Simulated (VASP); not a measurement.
# Te2Pd3 in VASP: a series of runs

Te2Pd3 is run at these levels: PBE; tasks: relaxation of cell and atoms, single point.

Program: VASP 6.6.1. These are calculated values, not measurements. Logs are shortened: lines on timing, memory, paths and dates and some standing lists are left out, and cuts for length are marked.

### Step 1. The cell of the first run

It takes space group P-4m2 (No. 115, tetragonal). Conventional cell: a = 3.983 Å, b = 3.983 Å, c = 6.627 Å, α = 90.00°, β = 90.00°, γ = 90.00°. Te (site symmetry 2mm) has 7 Pd at 2.73 to 2.82 Å within 3.6 Å. Within 3.6 Å of Pd (site symmetry -4m2) lie 4 Te at 2.73 Å and 4 Pd at 2.82 Å. Pd (site symmetry 2mm) has 5 Te at 2.77 to 2.82 Å and 2 Pd at 2.82 Å within 3.6 Å.

### Step 2. Relaxation of cell and atoms, PBE

INCAR

```
  ALGO = Normal
  EDIFF = 1E-7
  EDIFFG = -0.001
  ENCUT = 500
  GGA = PE
  GGA_COMPAT = False
  IBRION = 2
  ISIF = 3
  ISMEAR = -1
  LASPH = True
  LCHARG = False
  LREAL = False
  LWAVE = False
  NELM = 120
  NELMIN = 4
  NSW = 80
  PREC = Accurate
  SIGMA = 0.15
```

KPOINTS

```
k-points
0
Gamma
  10 10 6
```

POSCAR

```
Te2Pd3
1.0
    3.9834832000      0.0000000000      0.0000000000
    0.0000000000      3.9834832000      0.0000000000
    0.0000000000      0.0000000000      6.6269093000
Te Pd
2 3
Direct
    0.5000000000      0.0000000000      0.2810840000
    0.0000000000      0.5000000000      0.7189160000
    0.0000000000      0.0000000000      0.0000000000
    0.5000000000      0.0000000000      0.6983450000
    0.0000000000      0.5000000000      0.3016550000
```

Potentials or basis: VASP PAW PBE potentials, release 64 (Te, Pd).

Started as:

```bash
> cat potpaw_PBE.64/Te/POTCAR potpaw_PBE.64/Pd/POTCAR > POTCAR
> mpirun -np 1 vasp_std > vasp.out
```

OUTCAR:

```text
EDIFF = 1E-7
   EDIFFG = -0.001
   ENCUT = 500
   GGA = PE
   IBRION = 2
   ISIF = 3
   ISMEAR = -1
   LASPH = True
   LREAL = False
   NELM = 120
   NELMIN = 4
   NSW = 80
   PREC = Accurate

 ion  position               nearest neighbor table
   1  0.500  0.000  0.281-   3 2.73   3 2.73   4 2.77   5 2.82   5 2.82   5 2.82   5 2.82
   2  0.000  0.500  0.719-   3 2.73   3 2.73   5 2.77   4 2.82   4 2.82   4 2.82   4 2.82
   3  0.000  0.000  0.000-   1 2.73   2 2.73   2 2.73   1 2.73   4 2.82   5 2.82   5 2.82   4 2.82

   4  0.500  0.000  0.698-   1 2.77   2 2.82   2 2.82   2 2.82   2 2.82   3 2.82   3 2.82
   5  0.000  0.500  0.302-   2 2.77   1 2.82   1 2.82   1 2.82   1 2.82   3 2.82   3 2.82

  LATTYP: Found a simple tetragonal cell.
 ALAT       =     3.9834832000
 C/A-ratio  =     1.6635966483

  Lattice vectors:

 A1 = (   3.9834832000,   0.0000000000,   0.0000000000)
 A2 = (   0.0000000000,   3.9834832000,   0.0000000000)
 A3 = (   0.0000000000,   0.0000000000,   6.6269093000)

Analysis of symmetry for initial positions (statically):
=====================================================================
 Subroutine PRICEL returns:
 Original cell was already a primitive cell.

 Routine SETGRP: Setting up the symmetry group for a
 simple tetragonal supercell.

 Subroutine GETGRP returns: Found  8 space group operations
 (whereof  8 operations were pure point group operations)
 out of a pool of 16 trial point group operations.

The static configuration has the point symmetry D_2d.

Analysis of symmetry for dynamics (positions and initial velocities):
=====================================================================
 Subroutine PRICEL returns:
 Original cell was already a primitive cell.

 Routine SETGRP: Setting up the symmetry group for a
 simple tetragonal supercell.

 Subroutine GETGRP returns: Found  8 space group operations
 (whereof  8 operations were pure point group operations)
 out of a pool of 16 trial point group operations.

The dynamic configuration has the point symmetry D_2d.

 Subroutine INISYM returns: Found  8 space group operations
 (whereof  8 operations are pure point group operations),
 and found     1 'primitive' translations

----------------------------------------------------------------------------------------

                                     Primitive cell

[... 116 lines left out ...]
     AMIX_MAG =   1.60;   BMIX_MAG =  1.00
  volume/ion in A,a.u.               =      21.03       141.93
  Fermi-wavevector in a.u.,A,eV,Ry     =   1.205625  2.278301 19.776500  1.453532
  Thomas-Fermi vector in A             =   2.341316
   LORBIT       =      0    0 simple, 1 ext, 2 COOP (PROOUT), +10 PAW based schemes
   GGA     = PE    functional components
   LHFCALC =     F    Hartree Fock is set to
   AEXX    =    0.0000 exact exchange contribution
   IVDW    =     0    specifies the selected vdW correction
   LEPSILON=     F    determine dielectric tensor
   LRPA    =     F    only Hartree local field effects (RPA)
 conjugate gradient relaxation of ions
 non-spin polarized calculation
  energy-cutoff  :      500.00
  volume of cell :      105.16
 maximum number of plane-waves:      2698
 NGX is ok and might be reduce to    30
   NGX = 15   NGY = 15   NGZ = 25

--------------------------------------- Ionic step        1  -------------------------------------------

 number of electron      41.9999997 magnetization

 Free energy of the ion-electron system (eV)
  ---------------------------------------------------
  ext. energy  EPLUGINS =         0.00000000
  ---------------------------------------------------
  free energy    TOTEN  =       -23.40348666 eV

  energy without entropy =      -23.18286246  energy(sigma->0) =      -23.29317456

------------------------ aborting loop because EDIFF is reached ----------------------------------------

  FORCE on cell =-STRESS in cart. coord.  units (eV):
  Direction    XX          YY          ZZ          XY          YZ          ZX
  --------------------------------------------------------------------------------------
  -------------------------------------------------------------------------------------
  Total        0.0377432      0.0377432     -0.0251678      0.0000000      0.0000000      0.0000000
  in kB        0.5750588      0.5750588     -0.3834583      0.0000000      0.0000000      0.0000000
  external PRESSURE =       0.2555531 kB  Pullay stress =       0.0000000 kB
[... 98 lines left out ...]
  FREE ENERGIE OF THE ION-ELECTRON SYSTEM (eV)
  ---------------------------------------------------
  free  energy   TOTEN  =       -23.4035514101 eV

  energy  without entropy=      -23.1825356510  energy(sigma->0) =      -23.29304353

[... ionic steps 4 to 10 ...]

--------------------------------------- Ionic step       11  -------------------------------------------

 number of electron      41.9999997 magnetization

------------------------ aborting loop because EDIFF is reached ----------------------------------------
[... 73 lines left out ...]
--------------------------------------- Ionic step       13  -------------------------------------------

 number of electron      41.9999997 magnetization

 Free energy of the ion-electron system (eV)
  ---------------------------------------------------
  ext. energy  EPLUGINS =         0.00000000
  ---------------------------------------------------
  free energy    TOTEN  =       -23.40362303 eV

  energy without entropy =      -23.18246259  energy(sigma->0) =      -23.29304281

 E-fermi :   8.3728     XC(G=0): -11.0953

 val. band max:        8.3700746074   @ k =   0.4000   0.3000   0.3333
 cond. band min:       8.4014208733   @ k =   0.5000   0.3000   0.5000
 fundamental gap:      0.0313462659
 Fermi energy:         8.3728103194

 k-point     1 :       0.0000    0.0000    0.0000
  band No.  band energies     occupation
      1      -4.5175      2.00000
      2      -3.5296      2.00000
      3       2.9659      2.00000
      4       4.0111      2.00000
      5       4.0111      2.00000
      6       4.2681      2.00000
[... 661 lines left out ...]
     24      11.6441      0.00000
     25      12.0885      0.00000

 [... further k-points ...]

------------------------ aborting loop because EDIFF is reached ----------------------------------------

  FORCE on cell =-STRESS in cart. coord.  units (eV):
  Direction    XX          YY          ZZ          XY          YZ          ZX
  --------------------------------------------------------------------------------------
  -------------------------------------------------------------------------------------
  Total       -0.0021194     -0.0021194      0.0026309      0.0000000      0.0000000      0.0000000
  in kB       -0.0322822     -0.0322822      0.0400744      0.0000000      0.0000000      0.0000000
  external PRESSURE =      -0.0081633 kB  Pullay stress =       0.0000000 kB
[... 20 lines left out ...]
  FREE ENERGIE OF THE ION-ELECTRON SYSTEM (eV)
  ---------------------------------------------------
  free  energy   TOTEN  =       -23.4036230271 eV

  energy  without entropy=      -23.1824625946  energy(sigma->0) =      -23.29304281

 reached required accuracy - stopping structural energy minimisation
```

OSZICAR:

```text
N       E                     dE             d eps       ncg     rms          rms(c)
DAV:   1     0.240764319284E+03    0.24076E+03   -0.18803E+04  4200   0.146E+03
DAV:   2    -0.129021218946E+02   -0.25367E+03   -0.24839E+03  4846   0.298E+02
[... 107 lines left out ...]
DAV:   1    -0.234036273943E+02   -0.51693E-05   -0.12553E-04  4236   0.855E-02    0.152E-02
DAV:   2    -0.234036229220E+02    0.44723E-05   -0.31614E-05  4241   0.477E-02    0.612E-03
DAV:   3    -0.234036226553E+02    0.26662E-06   -0.22973E-06  4218   0.137E-02    0.345E-03
DAV:   4    -0.234036227652E+02   -0.10990E-06   -0.34060E-07  3559   0.503E-03    0.163E-03
DAV:   5    -0.234036229629E+02   -0.19768E-06   -0.17217E-07  2110   0.447E-03    0.943E-04
DAV:   6    -0.234036230271E+02   -0.64200E-07   -0.48357E-08  2100   0.270E-03
  13 F= -.23403623E+02 E0= -.23293043E+02  d E =0.196973E-06
```

CONTCAR:

```text
Te2Pd3
   1.00000000000000
     3.9846659894496068   -0.0000000000000000    0.0000000000000000
     0.0000000000000000    3.9846659894496068    0.0000000000000000
    -0.0000000000000000   -0.0000000000000000    6.6247696213252558
  Te              Pd
     2     3
Direct
     0.5000000000000000    0.0000000000000000    0.2807511282700788
     0.0000000000000000    0.5000000000000000    0.7192488717299211
     0.0000000000000000    0.0000000000000000    0.0000000000000000
     0.5000000000000000    0.0000000000000000    0.6974319048153560
     0.0000000000000000    0.5000000000000000    0.3025680951846441

  0.00000000E+00  0.00000000E+00  0.00000000E+00
  0.00000000E+00  0.00000000E+00  0.00000000E+00
  0.00000000E+00  0.00000000E+00  0.00000000E+00
  0.00000000E+00  0.00000000E+00  0.00000000E+00
  0.00000000E+00  0.00000000E+00  0.00000000E+00
```

It took 23 min on 1 thread of Oxide Virtual Turin-like, shared host; peak memory 0.31 GiB.

What came out:

```
Free energy                           : -23.4036 eV
Relaxed volume                        : 21.04 Å³/atom
Relaxed cell                          : a = 3.985 Å, b = 3.985 Å, c = 6.625 Å, α = 90.00°, β = 90.00°, γ = 90.00°
Space group after relaxing (to 0.1 Å) : P-4m2 (No. 115)
Energy gained by relaxing             : 0.0 meV/atom
Ionic steps                           : 13
Pressure after relaxing               : 0.0 GPa
Band gap on the k mesh                : zero (bands 21 and 22 overlap by 2.86 eV)
```

Step by step:
| step | energy change (eV) | largest force (eV/Å) | pressure (GPa) | volume (Å³) |
| --- | --- | --- | --- | --- |
| 1 | 0.0000 | 0.0219 | 0.03 | 105.16 |
| 2 | -0.0001 | 0.0155 | -0.02 | 105.21 |
| 3 | -0.0001 | 0.0109 | -0.06 | 105.24 |
| 4 | -0.0001 | 0.0086 | 0.00 | 105.18 |
| 5 | -0.0001 | 0.0088 | 0.01 | 105.17 |
| 6 | -0.0001 | 0.0091 | 0.04 | 105.14 |
| 7 | -0.0001 | 0.0089 | 0.02 | 105.16 |
| 8 | -0.0001 | 0.0065 | 0.02 | 105.16 |
| 9 | -0.0001 | 0.0007 | 0.00 | 105.18 |
| 10 | -0.0001 | 0.0005 | 0.01 | 105.18 |
| 11 | -0.0001 | 0.0003 | 0.01 | 105.18 |
| 12 | -0.0001 | 0.0002 | -0.01 | 105.20 |
| 13 | -0.0001 | 0.0001 | 0.00 | 105.19 |

Final structure:
```yaml
crystal:
  lattice:
    - [3.98467, 0.00000, 0.00000]
    - [0.00000, 3.98467, 0.00000]
    - [0.00000, 0.00000, 6.62477]
  atoms:
    - { symbol: Te, position: [0.50000, 0.00000, 0.28075] }
    - { symbol: Te, position: [0.00000, 0.50000, 0.71925] }
    - { symbol: Pd, position: [0.00000, 0.00000, 0.00000] }
    - { symbol: Pd, position: [0.50000, 0.00000, 0.69743] }
    - { symbol: Pd, position: [0.00000, 0.50000, 0.30257] }
```

Caveat: spin-orbit coupling is left out, which moves the levels of the heavy elements.

### Step 3. Single point, PBE

INCAR

```
SYSTEM = Te2Pd3
PREC = Accurate
ENCUT = 500
EDIFF = 1E-6
ISMEAR = 0
SIGMA = 0.2
LREAL = .FALSE.
LASPH = .TRUE.
NELM = 120
ALGO = Normal
ISIF = 2
LWAVE = .FALSE.
LCHARG = .FALSE.
GGA = PE
NBANDS = 53
GGA_COMPAT = .FALSE.
```

KPOINTS

```
Automatic mesh
0
G
  6 4 4
  0 0 0
```

POSCAR

```
Te2Pd3
1.0
   -3.9897478504     -0.0012912137     -0.0090852721
   -0.0153229661      0.0100943743     -6.6229157139
   -0.0031136396     -7.9558918117      0.0119581696
Te Pd
4 6
Direct
    0.5019700954      0.7190823764     -0.0006194648
    0.5019888198      0.7177829295      0.4992715579
   -0.0018959286      0.2820608068      0.7505548845
   -0.0022756003      0.2817172319      0.2509004456
    0.0003088364      0.0006681784      0.0002436589
    0.0002910897     -0.0006073447      0.5001586827
    0.4975622804      0.3021616775      0.0004636996
    0.4975948799      0.3002975164      0.5005994801
    0.0020422497      0.6986774478      0.7495418570
    0.0024132777      0.6981591799      0.2488851985
```

Potentials or basis: VASP PAW PBE potentials, release 64 (Te, Pd).

Started as:

```bash
> cat potpaw_PBE.64/Te/POTCAR potpaw_PBE.64/Pd/POTCAR > POTCAR
> mpirun -np 1 vasp_std > vasp.out
```

Run time: 11 min. Hardware: 1 thread of Oxide Virtual Turin-like, shared host; peak memory 0.51 GiB.

Results (log left out):

| Item | Value |
| --- | --- |
| Free energy | -46.6447 eV |
| Pressure | -0.1 GPa |
| Largest force | 0.010 eV/Å |
| Band gap on the k mesh | zero (bands 42 and 43 overlap by 1.34 eV) |

Forces in eV/Å, atoms in the order of the input:
```
Te   0.001 -0.001 -0.002
Te   0.002 -0.005 -0.005
Te  -0.001  0.007 -0.003
Te  -0.005  0.003 -0.008
Pd   0.000  0.003  0.007
Pd  -0.001  0.001 -0.001
Pd   0.001 -0.005  0.007
Pd   0.002 -0.003  0.001
Pd  -0.002 -0.002  0.006
Pd   0.002  0.001 -0.001
```

Levels at points of the mesh, in eV from the Fermi level:
```
           k point  band 40  band 41  band 42  band 43  band 44  band 45
(0.00, 0.00, 0.00)    -0.64    -0.25     0.24     0.35     0.37     1.67
(0.50, 0.00, 0.00)    -1.22    -1.19    -1.13    -0.66    -0.26     1.23
(0.00, 0.50, 0.00)    -0.21     0.28     0.29     0.64     1.52     2.11
(0.50, 0.50, 0.00)    -1.42    -1.37    -1.36     0.63     1.51     2.13
(0.00, 0.00, 0.50)    -0.67    -0.14    -0.14     0.81     0.83     1.35
(0.50, 0.00, 0.50)    -0.80    -0.53    -0.52    -0.28    -0.27    -0.04
(0.00, 0.50, 0.50)    -0.33     0.46     0.47     1.01     1.02     1.09
(0.50, 0.50, 0.50)    -0.13    -0.09    -0.08     0.30     0.30     0.47
```

Caveat: spin-orbit coupling is left out, which moves the levels of the heavy elements.

The gap in the log of VASP goes by the Fermi energy; the results here count the filled bands.